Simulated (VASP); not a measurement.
# C₂HSeF: constrained RPA: how the levels kept from screening move one pair's Coulomb integrals

C₂HSeF, molecule in box, 5 atoms in the cell. PBE, constrained RPA for the effective Coulomb interaction; PAW potentials F_GW, C_GW, Se_GW, H_GW (PBE set).

Room added around the molecule (Å): 8; Target states: HOMO and LUMO; Empty bands asked for: 348; Cutoff of the response function (eV): 80.

## Input

INCAR.step1:
```
SYSTEM = HC2SeF
ENCUT = 490
PREC = Accurate
ISMEAR = -1
SIGMA = 0.02
LASPH = .TRUE.
EDIFF = 1E-7
GGA = PE
ALGO = Normal
NELM = 150
LWAVE = .TRUE.
LCHARG = .FALSE.
```

INCAR.step2, as INCAR.step1 but for:
```
- NELM = 150
+ NELM = 40
+ NELMIN = 12
+ NBANDS = 359
+ LOPTICS = .TRUE.
```

INCAR.step3:
```
SYSTEM = HC2SeF
ENCUT = 490
PREC = Accurate
ISMEAR = -1
SIGMA = 0.02
LASPH = .TRUE.
GGA = PE
ALGO = CRPA
NBANDS = 360
ENCUTGW = 80
PRECFOCK = Fast
LOCALIZED_BASIS = BLOCH
LWAVE = .FALSE.
LCHARG = .FALSE.
NTARGET_STATES = 11 12
```

INCAR.step4, as INCAR.step3 but for:
```
+ NCRPA_BANDS = 11 12
```

INCAR.step5 to INCAR.step6 change the same tag again: NCRPA_BANDS = 10 11 12 13, 9 10 11 12 13 14.

KPOINTS:
```
k-points
0
Gamma
  1 1 1
```

POSCAR:
```
HC2SeF
1.0
   10.3800000000      0.0000000000      0.0000000000
    0.0000000000     10.6900000000      0.0000000000
    0.0000000000      0.0000000000     10.4300000000
F C Se H
1 2 1 1
Direct
    0.4586319900      0.3742235800      0.6164237800
    0.4712138700      0.4641487400      0.5342090100
    0.5376493300      0.5591347100      0.5017449600
    0.3855202300      0.5235500500      0.3835762200
    0.6144797700      0.6257764200      0.5098753600
```

Commands (each step's output is kept before the next begins):
```
cat potpaw_PBE.64/F_GW/POTCAR potpaw_PBE.64/C_GW/POTCAR potpaw_PBE.64/Se_GW/POTCAR potpaw_PBE.64/H_GW/POTCAR > POTCAR
cp INCAR.step1 INCAR
mpirun -np 4 vasp_std > vasp.out
cp INCAR.step2 INCAR
mpirun -np 4 vasp_std > vasp.out
cp INCAR.step3 INCAR
mpirun -np 4 vasp_std > vasp.out
rm WFULL*.tmp
cp INCAR.step4 INCAR
mpirun -np 4 vasp_std > vasp.out
rm WFULL*.tmp
cp INCAR.step5 INCAR
mpirun -np 4 vasp_std > vasp.out
rm WFULL*.tmp
cp INCAR.step6 INCAR
mpirun -np 4 vasp_std > vasp.out
```

## Result

- Smallest screened Coulomb mean in the table (eV): 6.88
- Largest (eV): 6.94

The same integrals with different levels kept from screening:

| Transitions left out of the screening | Number of target states | Screened Coulomb mean (eV) | Screened exchange between states (eV) | Bare exchange between states (eV) |
|---|---|---|---|---|
| nothing | 2 | 6.88 | 0.19 | 0.30 |
| HOMO and LUMO (bands 11 to 12) | 2 | 6.88 | 0.24 | 0.30 |
| HOMO-1 to LUMO+1 (bands 10 to 13) | 2 | 6.92 | 0.24 | 0.30 |
| HOMO-2 to LUMO+2 (bands 9 to 14) | 2 | 6.94 | 0.24 | 0.30 |

Target levels:

| Band | Energy (eV) | Occupation |
|---|---|---|
| 11 | -4.35 | 1.00 |
| 12 | -1.94 | 0.00 |

VASP 6.6.1 took 175 s on 4 cores (Intel Xeon 6975P-C (Granite Rapids)), a shared host.
